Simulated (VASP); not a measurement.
All values below come from optB86b-vdW, VASP's PBE PAW potentials (set 64) (plane waves; VASP).

VASP ran on this input.

POSCAR:
```
K2S
1
    0.0000000000     3.6098940837     3.6098940837
    3.6098940837     0.0000000000     3.6098940837
    3.6098940837     3.6098940837     0.0000000000
K S
2 1
Direct
  0.2500000000   0.2500000000   0.2500000000
  0.7500000000   0.7500000000   0.7500000000
  0.0000000000   0.0000000000   0.0000000000
```

### INCAR
```
LCHARG  =  .FALSE.
LUSE_VDW  =  .TRUE.
ISMEAR  =  0   # Gaussian
LREAL  =  .FALSE.
NELM  =  100   # most electronic steps
LASPH  =  .TRUE.   # aspherical one-centre terms
PARAM1  =  0.1234
SYSTEM  =  K2S
ENCUT  =  520   # plane-wave cut-off (eV)
SIGMA  =  0.05   # width (eV)
ISIF  =  2
ALGO  =  Normal
GGA  =  MK
LWAVE  =  .FALSE.
AGGAC  =  0.0
EDIFF  =  1E-7   # SCF stop (eV)
PREC  =  Accurate
PARAM2  =  1.0
```

KPOINTS:
```
Regular mesh
0
G
 5 5 5
```

POTCAR, in this order: K_sv S (PBE.64 set). Program: vasp_std.

The run wrote:

File OSZICAR:
```
       N       E                     dE             d eps       ncg     rms          rms(c)
DAV:   1     0.161516236423E+03    0.16152E+03   -0.11383E+04   320   0.131E+03
DAV:   2     0.506147474119E+01   -0.15645E+03   -0.15459E+03   384   0.342E+02
DAV:   3    -0.487177276917E+01   -0.99332E+01   -0.99115E+01   616   0.680E+01
DAV:   4    -0.510150539843E+01   -0.22973E+00   -0.22970E+00   448   0.980E+00
DAV:   5    -0.511474262843E+01   -0.13237E-01   -0.13237E-01   528   0.138E+00    0.591E+00
DAV:   6    -0.375401239062E+01    0.13607E+01   -0.40955E+00   352   0.901E+00    0.536E+00
DAV:   7    -0.367479893840E+01    0.79213E-01   -0.11400E+00   416   0.408E+00    0.421E+00
DAV:   8    -0.368725259771E+01   -0.12454E-01   -0.23129E-01   360   0.228E+00    0.530E-01
DAV:   9    -0.368029819553E+01    0.69544E-02   -0.66761E-02   384   0.956E-01    0.443E-01
DAV:  10    -0.368352166611E+01   -0.32235E-02   -0.59288E-03   352   0.395E-01    0.980E-02
DAV:  11    -0.368366387579E+01   -0.14221E-03   -0.13535E-03   416   0.147E-01    0.414E-02
DAV:  12    -0.368380425090E+01   -0.14038E-03   -0.64681E-04   360   0.900E-02    0.562E-02
DAV:  13    -0.368380037311E+01    0.38778E-05   -0.99959E-05   496   0.364E-02    0.187E-02
DAV:  14    -0.368379954099E+01    0.83213E-06   -0.78365E-06   384   0.121E-02    0.799E-03
DAV:  15    -0.368379948425E+01    0.56732E-07   -0.12523E-06   344   0.440E-03    0.422E-03
DAV:  16    -0.368379950002E+01   -0.15763E-07   -0.77664E-08   368   0.119E-03
   1 F= -.36837995E+01 E0= -.36837995E+01  d E =-.114407E-11
```

**OUTCAR**
```
------------------------ aborting loop because EDIFF is reached ----------------------------------------
  FORCE on cell =-STRESS in cart. coord.  units (eV):
  Direction    XX          YY          ZZ          XY          YZ          ZX
  --------------------------------------------------------------------------------------
  Total        0.8063668      0.8063668      0.8063668     -0.0000000      0.0000000      0.0000000
  in kB       13.7318743     13.7318743     13.7318743     -0.0000000      0.0000000      0.0000000
  external PRESSURE =      13.7318743 kB  Pullay stress =       0.0000000 kB
  volume of cell :       94.08
      direct lattice vectors                 reciprocal lattice vectors
     0.000000000  3.609894084  3.609894084    -0.138508219  0.138508219  0.138508219
     3.609894084  0.000000000  3.609894084     0.138508219 -0.138508219  0.138508219
     3.609894084  3.609894084  0.000000000     0.138508219  0.138508219 -0.138508219
  FREE ENERGIE OF THE ION-ELECTRON SYSTEM (eV)
  ---------------------------------------------------
  free  energy   TOTEN  =        -3.6837995000 eV

  energy  without entropy=       -3.6837995000  energy(sigma->0) =       -3.68379950
```
(Selected blocks of OUTCAR.)

The compound is K2S in the antifluorite structure. This cell is one point of a volume scan, at 0.94 of the reference volume.
